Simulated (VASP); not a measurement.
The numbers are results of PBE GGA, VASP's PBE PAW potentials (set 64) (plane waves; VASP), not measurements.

A VASP calculation is set up with these files.

File POSCAR:
```
Be(100) slab
1.0
  2.2668380689   0.0000000000   0.0000000000
  0.0000000000   3.5577125545   0.0000000000
  0.0000000000   0.0000000000  24.6639811892
Be
10
Direct
  0.5000000000   0.5000000000   0.3540750000
  0.0000000000   0.0000000000   0.3275430000
  0.0000000000   0.5000000000   0.4336710000
  0.5000000000   0.0000000000   0.4071390000
  0.5000000000   0.5000000000   0.5132660000
  0.0000000000   0.0000000000   0.4867340000
  0.0000000000   0.5000000000   0.5928610000
  0.5000000000   0.0000000000   0.5663290000
  0.5000000000   0.5000000000   0.6724570000
  0.0000000000   0.0000000000   0.6459250000
```

File KPOINTS:
```
K-points
0
Gamma
  12 8 1
0 0 0
```

INCAR:
```
SIGMA = 0.1   ! width (eV)
ISIF = 2   ! forces and stress, cell fixed
NELMIN = 4
NELM = 100   ! most electronic steps
EDIFF = 1E-5
LREAL = F   ! projection in real space or not
GGA = PE   ! PBE
IDIPOL = 3
ALGO = Normal
DIPOL = 0.5 0.5 0.5
ISMEAR = 1
LCHARG = F
NSW = 50   ! most ionic steps
LDIPOL = T
ENCUT = 400   ! plane-wave cut-off (eV)
PREC = Normal
IBRION = 2
LWAVE = T
EDIFFG = -0.03   ! ionic stop
SYSTEM = Be(100) slab
LASPH = T   ! aspherical one-centre terms
```

POTCAR, in this order: Be (PBE.64 set). Program: vasp_std.

The run wrote:

### OSZICAR
```
       N       E                     dE             d eps       ncg     rms          rms(c)
DAV:   1     0.533662874430E+02    0.53366E+02   -0.63407E+03  1120   0.766E+02
DAV:   2    -0.342623138075E+02   -0.87629E+02   -0.83554E+02  1600   0.164E+02
DAV:   3    -0.376900215648E+02   -0.34277E+01   -0.33754E+01  1552   0.345E+01
DAV:   4    -0.377703242488E+02   -0.80303E-01   -0.80251E-01  1752   0.561E+00
DAV:   5    -0.377722435701E+02   -0.19193E-02   -0.19193E-02  1784   0.653E-01    0.391E+00
DAV:   6    -0.361046631369E+02    0.16676E+01   -0.49784E+00  1352   0.917E+00    0.207E+00
DAV:   7    -0.358454067562E+02    0.25926E+00   -0.57421E-01  1496   0.523E+00    0.119E+00
DAV:   8    -0.357121576928E+02    0.13325E+00   -0.28735E-01  1448   0.239E+00    0.377E-01
DAV:   9    -0.356990131274E+02    0.13145E-01   -0.20650E-02  1592   0.794E-01    0.176E-01
DAV:  10    -0.356942159726E+02    0.47972E-02   -0.56650E-03  1480   0.361E-01    0.826E-02
DAV:  11    -0.356944272441E+02   -0.21127E-03   -0.28488E-03  1504   0.212E-01    0.433E-02
DAV:  12    -0.356953923289E+02   -0.96508E-03   -0.15861E-03  1288   0.166E-01    0.239E-02
DAV:  13    -0.356961685809E+02   -0.77625E-03   -0.20061E-04  1360   0.743E-02    0.112E-02
DAV:  14    -0.356964772158E+02   -0.30863E-03   -0.78198E-05  1224   0.407E-02    0.639E-03
DAV:  15    -0.356966109163E+02   -0.13370E-03   -0.36075E-05  1144   0.229E-02    0.310E-03
DAV:  16    -0.356966690546E+02   -0.58138E-04   -0.67485E-06  1032   0.120E-02    0.209E-03
DAV:  17    -0.356967898920E+02   -0.12084E-03   -0.20284E-05  1008   0.107E-02    0.134E-03
DAV:  18    -0.356968223643E+02   -0.32472E-04   -0.25212E-06  1016   0.631E-03    0.927E-04
DAV:  19    -0.356968435920E+02   -0.21228E-04   -0.20297E-06   960   0.404E-03    0.353E-04
DAV:  20    -0.356968485579E+02   -0.49659E-05   -0.36454E-07   888   0.196E-03
   1 F= -.35696849E+02 E0= -.35697180E+02  d E =-.356968E+02
       N       E                     dE             d eps       ncg     rms          rms(c)
DAV:   1    -0.357307603660E+02   -0.33917E-01   -0.29166E-01  1120   0.327E+00    0.102E-01
DAV:   2    -0.357304961890E+02    0.26418E-03   -0.78180E-03  1520   0.563E-01    0.564E-02
DAV:   3    -0.357304608025E+02    0.35387E-04   -0.64664E-04  1448   0.153E-01    0.331E-02
DAV:   4    -0.357304841251E+02   -0.23323E-04   -0.16558E-04  1504   0.707E-02    0.721E-03
DAV:   5    -0.357304838481E+02    0.27695E-06   -0.15870E-05  1096   0.224E-02
   2 F= -.35730484E+02 E0= -.35730633E+02  d E =-.336353E-01
       N       E                     dE             d eps       ncg     rms          rms(c)
DAV:   1    -0.357786487427E+02   -0.48165E-01   -0.24350E+00  1120   0.946E+00    0.305E-01
DAV:   2    -0.357760261076E+02    0.26226E-02   -0.61571E-02  1528   0.161E+00    0.162E-01
DAV:   3    -0.357757675974E+02    0.25851E-03   -0.51298E-03  1488   0.429E-01    0.908E-02
DAV:   4    -0.357759233213E+02   -0.15572E-03   -0.11620E-03  1480   0.189E-01    0.218E-02
DAV:   5    -0.357759382768E+02   -0.14956E-04   -0.10918E-04  1544   0.590E-02    0.759E-03
DAV:   6    -0.357759439346E+02   -0.56577E-05   -0.10145E-05  1144   0.199E-02
   3 F= -.35775944E+02 E0= -.35776063E+02  d E =-.790954E-01
       N       E                     dE             d eps       ncg     rms          rms(c)
DAV:   1    -0.357767862645E+02   -0.84799E-03   -0.48913E-02  1120   0.135E+00    0.440E-02
DAV:   2    -0.357767370867E+02    0.49178E-04   -0.12017E-03  1488   0.224E-01    0.237E-02
DAV:   3    -0.357767348015E+02    0.22852E-05   -0.10434E-04  1552   0.606E-02    0.129E-02
DAV:   4    -0.357767399979E+02   -0.51964E-05   -0.22634E-05  1208   0.268E-02
   4 F= -.35776740E+02 E0= -.35776884E+02  d E =-.798914E-01
       N       E                     dE             d eps       ncg     rms          rms(c)
DAV:   1    -0.357829322063E+02   -0.61974E-02   -0.13277E-01  1128   0.217E+00    0.840E-02
DAV:   2    -0.357827122110E+02    0.22000E-03   -0.32817E-03  1456   0.391E-01    0.425E-02
DAV:   3    -0.357826192710E+02    0.92940E-04   -0.29945E-04  1608   0.968E-02    0.159E-02
DAV:   4    -0.357826123873E+02    0.68837E-05   -0.63699E-05  1440   0.444E-02
   5 F= -.35782612E+02 E0= -.35782770E+02  d E =-.587239E-02
       N       E                     dE             d eps       ncg     rms          rms(c)
DAV:   1    -0.357855639990E+02   -0.29447E-02   -0.18848E-01  1136   0.259E+00    0.102E-01
DAV:   2    -0.357852445049E+02    0.31949E-03   -0.46198E-03  1464   0.467E-01    0.518E-02
DAV:   3    -0.357851088990E+02    0.13561E-03   -0.43755E-04  1624   0.116E-01    0.188E-02
```

OUTCAR:
```
------------------------ aborting loop because EDIFF is reached ----------------------------------------
  FORCE on cell =-STRESS in cart. coord.  units (eV):
  Direction    XX          YY          ZZ          XY          YZ          ZX
  --------------------------------------------------------------------------------------
  Total        0.1819968     -0.7404251     -1.4666308      0.0000000      0.0000000      0.0000000
  in kB        1.4659519     -5.9639936    -11.8134527      0.0000000      0.0000000      0.0000000
  external PRESSURE =      -5.4371648 kB  Pullay stress =       0.0000000 kB
  volume of cell :      198.91
      direct lattice vectors                 reciprocal lattice vectors
     2.266838069  0.000000000  0.000000000     0.441143112  0.000000000  0.000000000
     0.000000000  3.557712555  0.000000000     0.000000000  0.281079481  0.000000000
     0.000000000  0.000000000 24.663981189     0.000000000  0.000000000  0.040544955
 POSITION                                       TOTAL-FORCE (eV/Angst)
 -----------------------------------------------------------------------------------
      1.13342      1.77886      8.67771         0.000000      0.000000      0.057270
      0.00000      0.00000      8.17920         0.000000      0.000000      0.051030
      0.00000      1.77886     10.64107         0.000000      0.000000      0.037891
      1.13342      0.00000     10.07470         0.000000      0.000000      0.101623
      1.13342      1.77886     12.61587         0.000000      0.000000     -0.001060
      0.00000      0.00000     12.04811         0.000000      0.000000      0.001060
      0.00000      1.77886     14.58928         0.000000      0.000000     -0.101623
      1.13342      0.00000     14.02292         0.000000      0.000000     -0.037891
      1.13342      1.77886     16.48478         0.000000      0.000000     -0.051030
      0.00000      0.00000     15.98627         0.000000      0.000000     -0.057270
 -----------------------------------------------------------------------------------
    total drift:                                0.000000      0.000000      0.000000
  FREE ENERGIE OF THE ION-ELECTRON SYSTEM (eV)
  ---------------------------------------------------
  free  energy   TOTEN  =       -35.7826123873 eV

  energy  without entropy=      -35.7830847404  energy(sigma->0) =      -35.78276984
```
(Selected blocks of OUTCAR.)

**CONTCAR**
```
Be(100) slab
   1.00000000000000
     2.2668380688999998    0.0000000000000000    0.0000000000000000
     0.0000000000000000    3.5577125545000001    0.0000000000000000
     0.0000000000000000    0.0000000000000000   24.6639811892000012
  Be
    10
Direct
     0.5000000000000000    0.5000000000000000    0.3518372469530122
     0.0000000000000000    0.0000000000000000    0.3316253943380846
     0.0000000000000000    0.5000000000000000    0.4314415048079792
     0.5000000000000000    0.0000000000000000    0.4084781668660123
     0.5000000000000000    0.5000000000000000    0.5115097610630319
     0.0000000000000000    0.0000000000000000    0.4884902389369680
     0.0000000000000000    0.5000000000000000    0.5915218331339878
     0.5000000000000000    0.0000000000000000    0.5685584951920208
     0.5000000000000000    0.5000000000000000    0.6683746056619154
     0.0000000000000000    0.0000000000000000    0.6481627530469878
```

stdout:
```
...
 bond charge predicted
       N       E                     dE             d eps       ncg     rms          rms(c)
DAV:   1    -0.357767862645E+02   -0.84799E-03   -0.48913E-02  1120   0.135E+00    0.440E-02
DAV:   2    -0.357767370867E+02    0.49178E-04   -0.12017E-03  1488   0.224E-01    0.237E-02
DAV:   3    -0.357767348015E+02    0.22852E-05   -0.10434E-04  1552   0.606E-02    0.129E-02
DAV:   4    -0.357767399979E+02   -0.51964E-05   -0.22634E-05  1208   0.268E-02
   4 F= -.35776740E+02 E0= -.35776884E+02  d E =-.798914E-01
 curvature:  -2.22 expect dE=-0.101E-01 dE for cont linesearch -0.277E-05
 trial: gam= 0.11206 g(F)=  0.455E-02 g(S)=  0.000E+00 ort = 0.219E-03 (trialstep = 0.166E+01)
 search vector abs. value=  0.508E-02
 bond charge predicted
       N       E                     dE             d eps       ncg     rms          rms(c)
DAV:   1    -0.357829322063E+02   -0.61974E-02   -0.13277E-01  1128   0.217E+00    0.840E-02
DAV:   2    -0.357827122110E+02    0.22000E-03   -0.32817E-03  1456   0.391E-01    0.425E-02
DAV:   3    -0.357826192710E+02    0.92940E-04   -0.29945E-04  1608   0.968E-02    0.159E-02
DAV:   4    -0.357826123873E+02    0.68837E-05   -0.63699E-05  1440   0.444E-02
   5 F= -.35782612E+02 E0= -.35782770E+02  d E =-.587239E-02
 trial-energy change:   -0.005872  1 .order   -0.005859   -0.007592   -0.004126
 step:   3.6389(harm=  3.6389)  dis= 0.03773  next Energy=   -35.785054 (dE=-0.831E-02)
 bond charge predicted
       N       E                     dE             d eps       ncg     rms          rms(c)
DAV:   1    -0.357855639990E+02   -0.29447E-02   -0.18848E-01  1136   0.259E+00    0.102E-01
DAV:   2    -0.357852445049E+02    0.31949E-03   -0.46198E-03  1464   0.467E-01    0.518E-02
DAV:   3    -0.357851088990E+02    0.13561E-03   -0.43755E-04  1624   0.116E-01    0.188E-02

 -----------------------------------------------------------------------------
|                                                                             |
|     EEEEEEE  RRRRRR   RRRRRR   OOOOOOO  RRRRRR      ###     ###     ###     |
|     E        R     R  R     R  O     O  R     R     ###     ###     ###     |
|     E        R     R  R     R  O     O  R     R     ###     ###     ###     |
|     EEEEE    RRRRRR   RRRRRR   O     O  RRRRRR       #       #       #      |
|     E        R   R    R   R    O     O  R   R                               |
|     E        R    R   R    R   O     O  R    R      ###     ###     ###     |
|     EEEEEEE  R     R  R     R  OOOOOOO  R     R     ###     ###     ###     |
|                                                                             |
|     ERROR in subspace rotation PDSYEVX/ PZHEEVX: I2,IFAIL= 1 16             |
|                                                                             |
|       ---->  I REFUSE TO CONTINUE WITH THIS SICK JOB ... BYE!!! <----       |
|                                                                             |
 -----------------------------------------------------------------------------
```

VASP stops with an error: ERROR in subspace rotation PDSYEVX/ PZHEEVX: I2,IFAIL= 1 16 ----> I REFUSE TO CONTINUE WITH THIS SICK JOB ... BYE!!! <----

The run did not end as a converged relaxation.

The cell is a thin slab with vacuum, built from Be (hcp): (100) face.
